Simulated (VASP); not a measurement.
# A VASP study of MnS (Alabandite) (AM05 + U): structure first, properties next, part 4 of 10

Aim: relax MnS (Alabandite), then compute properties on the relaxed cell. The start is a cell from a database of measured crystal structures.

VASP 6.6.1, plane waves and PAW; the level of theory is named at each step.

So far, gap on the k-mesh (eV): step 2 (magnetic order: ferromagnetic) 1.01; step 3 (magnetic order: antiferromagnetic, q = (0, 0, 1/2)) 2.51; step 4 (magnetic order: antiferromagnetic, q = (1/2, 1/2, 0)) 1.60.

### 6. Relaxing cell and atoms (AM05 + U)

This step: AM05, DFT+U (Mn d 5 eV), spin-polarised from an antiferromagnetic start; plane waves and PAW (Mn_pv, S) (VASP 6.6.1).

The start need not lie at this functional's minimum. ISIF = 3 frees volume, shape and positions, and EDIFFG sets the threshold on forces and stress at which the search stops.

File INCAR:

```
SYSTEM = MnS
PREC = Accurate
ENCUT = 400
EDIFF = 1E-06
NELM = 100
ISMEAR = 0
SIGMA = 0.05
LREAL = .FALSE.
ALGO = Normal
GGA = AM
NBANDS = 27
ISPIN = 2
MAGMOM = 4.55 -4.55 0 0
LDAU = .TRUE.
LDAUTYPE = 2
LDAUL = 2 -1
LDAUU = 5 0
LDAUJ = 0 0
LDAUPRINT = 1
LASPH = .TRUE.
LMAXMIX = 4
LORBIT = 11
LWAVE = .FALSE.
LCHARG = .FALSE.
KPAR = 4
IBRION = 2
NSW = 60
ISIF = 3
EDIFFG = -0.01
```

File POSCAR:

```
MnS
1.0
    0.0000000000      2.6118000000      2.6118000000
    2.6118000000      0.0000000000      2.6118000000
    5.2236000000      5.2236000000      0.0000000000
Mn S
2 2
Direct
    0.0000000000      0.0000000000      0.0000000000
    0.0000000000      0.0000000000      0.5000000000
    0.5000000000      0.5000000000      0.2500000000
    0.5000000000      0.5000000000      0.7500000000
```

File KPOINTS:

```
Automatic mesh
0
Gamma
6 6 6
0 0 0
```

The projector-augmented-wave data sets are Mn_pv and S (PBE family, release 64).

Launch:

```sh
> mpirun -np 4 vasp_std
```

The log of the run:

```text
[... set-up lines as in an earlier step ...]
 entering main loop
       N       E                     dE             d eps       ncg     rms          rms(c)
DAV:   1     0.338385531230E+03    0.33839E+03   -0.18476E+04  3816   0.126E+03
DAV:   2     0.838100097720E+00   -0.33755E+03   -0.32586E+03  3532   0.378E+02
DAV:   3    -0.238844216831E+02   -0.24723E+02   -0.24397E+02  4153   0.106E+02
DAV:   4    -0.245280772278E+02   -0.64366E+00   -0.64188E+00  4019   0.174E+01
DAV:   5    -0.245397604155E+02   -0.11683E-01   -0.11681E-01  4144   0.262E+00    0.149E+01
DAV:   6    -0.248777911890E+02   -0.33803E+00   -0.16406E+01  3498   0.438E+01    0.157E+01
DAV:   7    -0.259122375014E+02   -0.10344E+01   -0.32677E+00  3869   0.126E+01    0.915E+00
DAV:   8    -0.258832078453E+02    0.29030E-01   -0.31036E-01  3916   0.451E+00    0.522E+00
DAV:   9    -0.259379060165E+02   -0.54698E-01   -0.48653E-02  3852   0.255E+00    0.603E-01
DAV:  10    -0.259433019133E+02   -0.53959E-02   -0.12063E-02  4222   0.155E+00    0.341E-01
DAV:  11    -0.259436798723E+02   -0.37796E-03   -0.19531E-03  4098   0.290E-01    0.220E-01
DAV:  12    -0.259438072040E+02   -0.12733E-03   -0.21945E-04  4044   0.106E-01    0.818E-02
DAV:  13    -0.259438177684E+02   -0.10564E-04   -0.17821E-05  4237   0.385E-02    0.247E-02
DAV:  14    -0.259438222662E+02   -0.44978E-05   -0.42240E-06  3443   0.191E-02    0.808E-03
DAV:  15    -0.259438238574E+02   -0.15912E-05   -0.29561E-06  3230   0.141E-02    0.458E-03
DAV:  16    -0.259438240322E+02   -0.17487E-06   -0.62223E-07  1977   0.650E-03
   1 F= -.25943824E+02 E0= -.25943824E+02  d E =-.259438E+02  mag=    -0.0000
 curvature:   0.00 expect dE= 0.000E+00 dE for cont linesearch  0.000E+00
 trial: gam= 0.00000 g(F)=  0.327E-58 g(S)=  0.415E-02 ort = 0.000E+00 (trialstep = 0.100E+01)
 search vector abs. value=  0.415E-02
 bond charge predicted
       N       E                     dE             d eps       ncg     rms          rms(c)
DAV:   1    -0.260055717540E+02   -0.61748E-01   -0.12362E+00  4050   0.134E+01    0.250E+00
DAV:   2    -0.259461653524E+02    0.59406E-01   -0.17233E-01  4062   0.585E+00    0.208E+00
DAV:   3    -0.259476720353E+02   -0.15067E-02   -0.12784E-02  3938   0.959E-01    0.586E-01
DAV:   4    -0.259459867709E+02    0.16853E-02   -0.25865E-03  3803   0.273E-01    0.336E-01
DAV:   5    -0.259454443366E+02    0.54243E-03   -0.78188E-04  3832   0.146E-01    0.154E-01
DAV:   6    -0.259454187565E+02    0.25580E-04   -0.12704E-04  4100   0.122E-01    0.819E-02
DAV:   7    -0.259454266064E+02   -0.78499E-05   -0.61533E-05  3731   0.721E-02    0.234E-02
DAV:   8    -0.259454250617E+02    0.15447E-05   -0.42192E-06  3274   0.158E-02    0.743E-03
DAV:   9    -0.259454249649E+02    0.96837E-07   -0.95987E-07  1987   0.593E-03
   2 F= -.25945425E+02 E0= -.25945425E+02  d E =-.160093E-02  mag=    -0.0000
[...]
3 F= -.25945512E+02 E0= -.25945512E+02  d E =-.168758E-02  mag=     0.0000
[...]
4 F= -.25945508E+02 E0= -.25945508E+02  d E =-.168409E-02  mag=    -0.0000
[...]
5 F= -.25945512E+02 E0= -.25945512E+02  d E =-.168754E-02  mag=     0.0000
 curvature:  -0.17 expect dE=-0.301E-04 dE for cont linesearch -0.123E-05
 ZBRENT: accuracy reached
 trial: gam= 0.08504 g(F)=  0.172E-58 g(S)=  0.179E-03 ort =-0.174E-03 (trialstep = 0.967E+00)
 search vector abs. value=  0.179E-03
 bond charge predicted
       N       E                     dE             d eps       ncg     rms          rms(c)
DAV:   1    -0.259459944082E+02   -0.48343E-03   -0.18840E-02  3518   0.104E+00    0.163E-01
DAV:   2    -0.259457347531E+02    0.25966E-03   -0.55850E-04  3937   0.253E-01    0.112E-01
DAV:   3    -0.259456819347E+02    0.52818E-04   -0.40490E-05  3761   0.651E-02    0.603E-02
DAV:   4    -0.259456370409E+02    0.44894E-04   -0.37449E-05  4127   0.551E-02    0.197E-02
DAV:   5    -0.259456359862E+02    0.10547E-05   -0.69764E-06  3778   0.194E-02    0.932E-03
DAV:   6    -0.259456360546E+02   -0.68410E-07   -0.75789E-07  1815   0.986E-03
   6 F= -.25945636E+02 E0= -.25945636E+02  d E =-.124484E-03  mag=     0.0000
 trial-energy change:   -0.000124  1 .order   -0.000124   -0.000158   -0.000089
 step:   2.2030(harm=  2.2030)  dis= 0.00000  next Energy=   -25.945692 (dE=-0.181E-03)
 reached required accuracy - stopping structural energy minimisation
```

Run time: 1.7 min. Hardware: 4 MPI ranks of AMD EPYC 7R43, shared host; peak memory 0.8 GiB.

Parts of OUTCAR (step 6):

```text
   k-points           NKPTS =     32   k-points in BZ     NKDIM =     32   number of bands    NBANDS=     27

   NELECT =      38.0000    total number of electrons

atom =   1  type =  1  l = 2

 onsite density matrix

spin component  1

  0.9354 -0.0001 -0.0008 -0.0001  0.0000
 -0.0001  0.9354 -0.0004  0.0001  0.0007
 -0.0008 -0.0004  0.9567 -0.0004 -0.0000
 -0.0001  0.0001 -0.0004  0.9354 -0.0007
  0.0000  0.0007 -0.0000 -0.0007  0.9567

spin component  2

  0.0147 -0.0000  0.0008 -0.0000  0.0000
 -0.0000  0.0147  0.0004  0.0000 -0.0007
  0.0008  0.0004  0.0801  0.0004  0.0000
 -0.0000  0.0000  0.0004  0.0147  0.0007
  0.0000 -0.0007  0.0000  0.0007  0.0801

 occupancies and eigenvectors

  o =  0.0147  v =  0.0000  0.0000  0.0000  0.0000  0.0000  0.7458  0.6606 -0.0137  0.0852  0.0061      0.0000  0.0000  0.0000  0.0000  0.0000  0.0000  0.0000  0.0000  0.0000  0.0000
  o =  0.0147  v =  0.0000  0.0000  0.0000  0.0000  0.0000 -0.3322  0.4798  0.0061 -0.8119  0.0137      0.0000  0.0000  0.0000  0.0000  0.0000  0.0000  0.0000  0.0000  0.0000  0.0000
  o =  0.0148  v =  0.0000  0.0000  0.0000  0.0000  0.0000  0.5774 -0.5774  0.0000 -0.5774  0.0000      0.0000  0.0000  0.0000  0.0000  0.0000  0.0000  0.0000  0.0000  0.0000  0.0000
  o =  0.0801  v =  0.0000  0.0000  0.0000  0.0000  0.0000  0.0001  0.0106  0.0059 -0.0105 -0.9999      0.0000  0.0000  0.0000  0.0000  0.0000  0.0000  0.0000  0.0000  0.0000  0.0000
  o =  0.0801  v =  0.0000  0.0000  0.0000  0.0000  0.0000 -0.0122 -0.0060 -0.9999 -0.0062 -0.0059      0.0000  0.0000  0.0000  0.0000  0.0000  0.0000  0.0000  0.0000  0.0000  0.0000
  o =  0.9353  v = -0.4450  0.3695 -0.0250 -0.8145 -0.0384  0.0000  0.0000  0.0000  0.0000  0.0000      0.0000  0.0000  0.0000  0.0000  0.0000  0.0000  0.0000  0.0000  0.0000  0.0000
  o =  0.9353  v =  0.6835  0.7272  0.0384 -0.0436 -0.0250  0.0000  0.0000  0.0000  0.0000  0.0000      0.0000  0.0000  0.0000  0.0000  0.0000  0.0000  0.0000  0.0000  0.0000  0.0000
  o =  0.9355  v = -0.5774  0.5774 -0.0000  0.5774 -0.0000  0.0000  0.0000  0.0000  0.0000  0.0000      0.0000  0.0000  0.0000  0.0000  0.0000  0.0000  0.0000  0.0000  0.0000  0.0000
  o =  0.9567  v =  0.0374  0.0187 -0.9989  0.0187  0.0000  0.0000  0.0000  0.0000  0.0000  0.0000      0.0000  0.0000  0.0000  0.0000  0.0000  0.0000  0.0000  0.0000  0.0000  0.0000
  o =  0.9567  v =  0.0000  0.0324  0.0000 -0.0324  0.9989  0.0000  0.0000  0.0000  0.0000  0.0000      0.0000  0.0000  0.0000  0.0000  0.0000  0.0000  0.0000  0.0000  0.0000  0.0000

atom =   2  type =  1  l = 2

 onsite density matrix

spin component  1

spin component  2

  0.9354 -0.0001 -0.0008 -0.0001 -0.0000
 -0.0001  0.9354 -0.0004  0.0001  0.0007
 -0.0008 -0.0004  0.9567 -0.0004 -0.0000
 -0.0001  0.0001 -0.0004  0.9354 -0.0007
 -0.0000  0.0007 -0.0000 -0.0007  0.9567

 occupancies and eigenvectors

  o =  0.0147  v = -0.8161 -0.3873  0.0150 -0.4288  0.0004  0.0000  0.0000  0.0000  0.0000  0.0000      0.0000  0.0000  0.0000  0.0000  0.0000  0.0000  0.0000  0.0000  0.0000  0.0000
  o =  0.0147  v =  0.0240  0.7187 -0.0004 -0.6947  0.0150  0.0000  0.0000  0.0000  0.0000  0.0000      0.0000  0.0000  0.0000  0.0000  0.0000  0.0000  0.0000  0.0000  0.0000  0.0000
  o =  0.0148  v =  0.5774 -0.5774  0.0000 -0.5774 -0.0000  0.0000  0.0000  0.0000  0.0000  0.0000      0.0000  0.0000  0.0000  0.0000  0.0000  0.0000  0.0000  0.0000  0.0000  0.0000
  o =  0.0801  v = -0.0122 -0.0063 -0.9996 -0.0059  0.0221  0.0000  0.0000  0.0000  0.0000  0.0000      0.0000  0.0000  0.0000  0.0000  0.0000  0.0000  0.0000  0.0000  0.0000  0.0000
  o =  0.0801  v =  0.0003 -0.0104  0.0221  0.0107  0.9996  0.0000  0.0000  0.0000  0.0000  0.0000      0.0000  0.0000  0.0000  0.0000  0.0000  0.0000  0.0000  0.0000  0.0000  0.0000
  o =  0.9353  v =  0.0000  0.0000  0.0000  0.0000  0.0000 -0.1493  0.6198 -0.0084 -0.7691 -0.0451      0.0000  0.0000  0.0000  0.0000  0.0000  0.0000  0.0000  0.0000  0.0000  0.0000
  o =  0.9353  v =  0.0000  0.0000  0.0000  0.0000  0.0000  0.8019  0.5303  0.0451  0.2716 -0.0084      0.0000  0.0000  0.0000  0.0000  0.0000  0.0000  0.0000  0.0000  0.0000  0.0000
  o =  0.9355  v =  0.0000  0.0000  0.0000  0.0000  0.0000 -0.5774  0.5774 -0.0000  0.5774 -0.0000      0.0000  0.0000  0.0000  0.0000  0.0000  0.0000  0.0000  0.0000  0.0000  0.0000
  o =  0.9567  v =  0.0000  0.0000  0.0000  0.0000  0.0000  0.0374  0.0187 -0.9989  0.0187  0.0000      0.0000  0.0000  0.0000  0.0000  0.0000  0.0000  0.0000  0.0000  0.0000  0.0000
  o =  0.9567  v =  0.0000  0.0000  0.0000  0.0000  0.0000  0.0000  0.0324  0.0000 -0.0324  0.9989      0.0000  0.0000  0.0000  0.0000  0.0000  0.0000  0.0000  0.0000  0.0000  0.0000

 E-fermi :   6.0022

 spin component 1
 k-point     1 :       0.0000    0.0000    0.0000
  band No.  band energies     occupation
    ...
     15       4.8987      1.00000
     16       4.8987      1.00000
     17       5.0563      1.00000
     18       5.0563      1.00000
     19       5.0934      1.00000
     20       8.8469      0.00000
     21       9.3455      0.00000
     22       9.3455      0.00000
     23       9.3973      0.00000
     24       9.6411      0.00000
    ...

 k-point     2 :       0.1667    0.0000    0.0000
  band No.  band energies     occupation
    ...
     15       3.5451      1.00000
     16       3.8531      1.00000
     17       4.2861      1.00000
     18       5.3456      1.00000
     19       5.3525      1.00000
     20       8.9640      0.00000
     21       9.3186      0.00000
     22       9.6335      0.00000
     23       9.8696      0.00000
     24       9.9344      0.00000
    ...

  Total        0.0112807      0.0112807      0.0112807     -0.0248756      0.0248756      0.0248756
  in kB        0.2560350      0.2560350      0.2560350     -0.5645964      0.5645964      0.5645964
  external PRESSURE =       0.2560350 kB  Pullay stress =       0.0000000 kB

 POSITION                                       TOTAL-FORCE (eV/Angst)
 -----------------------------------------------------------------------------------
      2.60694      2.60694      5.21388         0.000000      0.000000     -0.000000
      2.60012      2.60012      0.00682         0.000000     -0.000000      0.000000
      2.60353      2.60353      2.61035        -0.000000     -0.000000      0.000000
      5.20365      5.20365      2.61717        -0.000000     -0.000000      0.000000
 -----------------------------------------------------------------------------------
    total drift:                               -0.000000     -0.000000     -0.000000

  FREE ENERGIE OF THE ION-ELECTRON SYSTEM (eV)
  ---------------------------------------------------
  free  energy   TOTEN  =       -25.9456360546 eV

  energy  without entropy=      -25.9456360546  energy(sigma->0) =      -25.94563605

 reached required accuracy - stopping structural energy minimisation

 magnetization (x)
# of ion       s       p       d       tot
------------------------------------------
    1        0.021   0.022   4.505   4.547
    2       -0.021  -0.022  -4.505  -4.547
    3        0.000   0.000   0.000   0.000
    4        0.000   0.000   0.000   0.000
--------------------------------------------------
tot          0.000   0.000   0.000   0.000

[... 5 parts as in an earlier step ...]

[... 11 further parts left out ...]
```

CONTCAR:

```
MnS
   1.00000000000000
     0.0000000000000000    2.6069412267710050    2.6069412267710050
     2.6069412267710050    0.0000000000000000    2.6069412267710050
     5.2002413406029913    5.2002413406029913    0.0136411129390192
  Mn              S
     2     2
Direct
     1.0000000000000000    1.0000000000000000    0.0000000000000000
     0.0000000000000000    0.0000000000000000    0.5000000000000000
     0.5000000000000000    0.5000000000000000    0.2500000000000000
     0.5000000000000000    0.5000000000000000    0.7500000000000000
```

The magnetic order is the lowest of the few collinear ones that converged above; longer or canted patterns were not tried. The cell is doubled for it, so bands and modes from the zone boundary of the chemical cell fold onto Γ and the labels are those of the larger cell. The run keeps the 12 symmetry operations of its start, so it cannot find a distortion of lower symmetry.

The steps of the relaxation:

| step | energy less that of the first step (eV) | largest force (eV/Å) | pressure (GPa) | volume (Å³) |
| --- | --- | --- | --- | --- |
| 1 | 0.0000 | 0.0000 | -0.73 | 71.27 |
| 2 | -0.0016 | 0.0000 | 0.23 | 70.44 |
| 3 | -0.0017 | 0.0000 | -0.01 | 70.59 |
| 4 | -0.0017 | 0.0000 | 0.09 | 70.56 |
| 5 | -0.0017 | 0.0000 | 0.08 | 70.57 |
| 6 | -0.0018 | 0.0000 | 0.03 | 70.59 |

| cell as run | before | after | change |
| --- | --- | --- | --- |
| a (Å) | 3.694 | 3.687 | -0.2 % |
| b (Å) | 3.694 | 3.687 | -0.2 % |
| c (Å) | 7.387 | 7.354 | -0.4 % |
| α (°) | 60.00 | 59.91 | -0.1 % |
| β (°) | 60.00 | 59.91 | -0.1 % |
| volume (Å³/atom) | 17.82 | 17.65 | -0.9 % |

The relaxed structure:

```cif
data_structure
_symmetry_space_group_name_H-M 'P 1'
_symmetry_Int_Tables_number 1
_cell_length_a 3.6868
_cell_length_b 3.6868
_cell_length_c 7.3543
_cell_angle_alpha 59.913
_cell_angle_beta 59.913
_cell_angle_gamma 60.000
_cell_volume 70.59
loop_
_atom_site_label
_atom_site_type_symbol
_atom_site_fract_x
_atom_site_fract_y
_atom_site_fract_z
_atom_site_occupancy
Mn1 Mn 0.00000 0.00000 0.00000 1
Mn2 Mn 0.00000 0.00000 0.50000 1
S3 S 0.50000 0.50000 0.25000 1
S4 S 0.50000 0.50000 0.75000 1
```

This step gave:

| Quantity | Value |
| --- | --- |
| irreducible k-points | 32 |
| symmetry operations | 12 |
| free energy (TOTEN) | -25.95 eV |
| Fermi energy | 6.002 eV |
| pressure | 0.02560 GPa |
| valence top at k | 0, 0, 0.5 |
| conduction bottom at k | 0.5, 0, 0 |
| least direct gap at k | 0.5, 0, 0 |
| SCF cycles over all ionic steps | 46 |
| gap on the k-mesh | 2.314 eV |
| least direct gap on the k-mesh | 2.846 eV |

Spin moment in the PAW sphere by atom:

| atom | spin moment in the PAW sphere (μB) |
| --- | --- |
| Mn1 | 4.55 |
| Mn2 | -4.55 |
| S3 | 0.00 |
| S4 | 0.00 |

It ends with forces that vanish by symmetry and a pressure of 0.03 GPa.

(Continued in part 5 of 10.)

[Lines on the potential files, build, host, timing and source positions are cut from VASP's logs without a mark.]

[Logs are printed without paths, hosts, clocks, repeated set-up lines and the standing remarks that a program may print on its own settings, such as how far it seeks lower states.]

[Hosts, paths, dates, database ids (printed as entryN), source tags and the programs' standing remarks are cut or masked in the printed files.]

[A measured line is paired with the nearest computed mode of its activity, which favours agreement.]

[In band tables of VASP the shares of atoms and orbitals are scaled to a sum of 1 inside the atoms' spheres.]
